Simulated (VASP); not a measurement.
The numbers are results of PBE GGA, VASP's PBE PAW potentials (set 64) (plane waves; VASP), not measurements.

VASP ran on this input.

### POSCAR
```
Nb
1.0
 -1.6502080000   1.6386780000   1.6279800000
  1.6502080000  -1.6386780000   1.6279800000
  1.6502080000   1.6386780000  -1.6279800000
Nb
1
Cartesian
  0.0000000000   0.0000000000   0.0000000000
```

### KPOINTS
```
K-points
0
G
14 14 14
```

### INCAR
```
SYSTEM = Nb
PREC = Accurate
ENCUT = 450
EDIFF = 1E-6
NELM = 100
ALGO = Normal
LREAL = .FALSE.
LASPH = .TRUE.
ISMEAR = 1
SIGMA = 0.1
GGA = PE
LMAXMIX = 4
LWAVE = .FALSE.
LCHARG = .FALSE.
ISIF = 2
```

POTCAR, in this order: Nb_sv (PBE.64 set). Program: vasp_std.

Output of the run:

OSZICAR:
```
       N       E                     dE             d eps       ncg     rms          rms(c)
DAV:   1     0.104321893879E+03    0.10432E+03   -0.69706E+03  8648   0.116E+03
DAV:   2    -0.604345440369E+01   -0.11037E+03   -0.10780E+03  9348   0.414E+02
DAV:   3    -0.103874591298E+02   -0.43440E+01   -0.41444E+01 12520   0.689E+01
DAV:   4    -0.105951269181E+02   -0.20767E+00   -0.20609E+00 11688   0.142E+01
DAV:   5    -0.106047462712E+02   -0.96194E-02   -0.96132E-02 13178   0.235E+00    0.751E+00
DAV:   6    -0.102376982271E+02    0.36705E+00   -0.72861E-01 13196   0.113E+01    0.266E+00
DAV:   7    -0.101964407396E+02    0.41257E-01   -0.22526E-01 13354   0.617E+00    0.926E-01
DAV:   8    -0.102016329401E+02   -0.51922E-02   -0.12080E-02  9926   0.167E+00    0.543E-02
DAV:   9    -0.102016768862E+02   -0.43946E-04   -0.10590E-03 14626   0.343E-01    0.460E-02
DAV:  10    -0.102016939264E+02   -0.17040E-04   -0.25057E-05 10154   0.757E-02    0.175E-02
DAV:  11    -0.102016845006E+02    0.94259E-05   -0.59315E-06  9450   0.476E-02    0.317E-03
DAV:  12    -0.102016844559E+02    0.44655E-07   -0.14583E-07  5026   0.629E-03
   1 F= -.10201684E+02 E0= -.10201710E+02  d E =0.754456E-04
```

OUTCAR:
```
------------------------ aborting loop because EDIFF is reached ----------------------------------------
  FORCE on cell =-STRESS in cart. coord.  units (eV):
  Direction    XX          YY          ZZ          XY          YZ          ZX
  --------------------------------------------------------------------------------------
  Total        0.4280818      0.5134816      0.6085202      0.0000000     -0.0000000      0.0000000
  in kB       38.9489668     46.7190646     55.3661380      0.0000000     -0.0000000      0.0000000
  external PRESSURE =      47.0113898 kB  Pullay stress =       0.0000000 kB
  volume of cell :       17.61
      direct lattice vectors                 reciprocal lattice vectors
    -1.650208000  1.638678000  1.627980000     0.000000000  0.305124008  0.307129080
     1.650208000 -1.638678000  1.627980000     0.302992108  0.000000000  0.307129080
     1.650208000  1.638678000 -1.627980000     0.302992108  0.305124008  0.000000000
 POSITION                                       TOTAL-FORCE (eV/Angst)
 -----------------------------------------------------------------------------------
      0.00000      0.00000      0.00000         0.000000      0.000000     -0.000000
 -----------------------------------------------------------------------------------
    total drift:                                0.000000     -0.000000      0.000000
  FREE ENERGIE OF THE ION-ELECTRON SYSTEM (eV)
  ---------------------------------------------------
  free  energy   TOTEN  =       -10.2016844559 eV

  energy  without entropy=      -10.2017599015  energy(sigma->0) =      -10.20170960
```
(Selected blocks of OUTCAR.)

The crystal is bcc Nb with its cell strained to body-centred orthorhombic, so the stress differs along the three axes. The cell was not relaxed at this level. The run is one of a series of settings (ENCUT = 450 against the base run), some of them coarse on purpose.
